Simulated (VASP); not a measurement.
Calculation: PBE GGA, VASP's PBE PAW potentials (set 64) (plane waves; VASP).

A VASP calculation is set up with these files.

File POSCAR:
```
SnO2
1
    4.6500534501     0.0000000000     0.0000000000
    0.0000000000     4.6500534501     0.0000000000
    0.0000000000     0.0000000000     3.1855894751
Sn O
2 4
Direct
  0.0000000000   0.0000000000   0.0000000000
  0.5000000000   0.5000000000   0.5000000000
  0.3052288516   0.3052288516   0.0000000000
  0.8052288516   0.1947711484   0.5000000000
  0.1947711484   0.8052288516   0.5000000000
  0.6947711484   0.6947711484   0.0000000000
```

### KPOINTS
```
K-points
0
G
5 5 7
```

### INCAR
```
! general
SYSTEM   =  SnO2
PREC     =  Accurate
ENCUT    =  620   ! plane-wave cut-off (eV)
LREAL    =  .FALSE.   ! projection in real space or not
LASPH    =  .TRUE.

! electronic loop
EDIFF    =  1E-6   ! SCF stop (eV)
NELM     =  100
ALGO     =  Normal   ! blocked Davidson
LMAXMIX  =  4

! smearing
ISMEAR   =  0   ! Gaussian
SIGMA    =  0.05

! functional
GGA      =  PE   ! PBE

! ions
IBRION   =  2
NSW      =  40   ! most ionic steps
ISIF     =  3   ! ions, shape and volume
EDIFFG   =  -0.02
PSTRESS  =  200

! output
LWAVE    =  .FALSE.
LCHARG   =  .FALSE.
```

POTCAR, in this order: Sn_d O (PBE.64 set). Program: vasp_std.

Unless said otherwise, spin-orbit coupling is left out, though it shifts the bands of the heavy elements here.

Problem. Predict the energy per atom (σ→0) and band gap (on the k-mesh).

Solution. 
```yaml
energy per atom (σ→0): -6.154 eV/atom
band gap (on the k-mesh): 1.63 eV
```

**OSZICAR**
```
...
DAV:   8    -0.369351612779E+02    0.17119E-01   -0.24735E-01  2103   0.593E+00    0.702E-01
DAV:   9    -0.369238034334E+02    0.11358E-01   -0.73223E-02  2355   0.428E+00    0.163E-01
DAV:  10    -0.369243464651E+02   -0.54303E-03   -0.48324E-03  1727   0.554E-01    0.699E-02
DAV:  11    -0.369244671829E+02   -0.12072E-03   -0.37864E-04  2030   0.145E-01    0.153E-02
DAV:  12    -0.369244687893E+02   -0.16063E-05   -0.25011E-05  2230   0.615E-02    0.100E-02
DAV:  13    -0.369244668788E+02    0.19105E-05   -0.12026E-05  1857   0.543E-02    0.292E-03
DAV:  14    -0.369244664580E+02    0.42084E-06   -0.12398E-06  1169   0.166E-02
   1 F= -.28325919E+02 E0= -.28325919E+02  d E =-.283259E+02
```

The compound is SnO2 in the rutile structure. It was relaxed first under an external pressure of 20 GPa. With PSTRESS set, F and E0 in the last line of OSZICAR include the pressure–volume term, so they are enthalpies; the energy per atom leaves that term out.
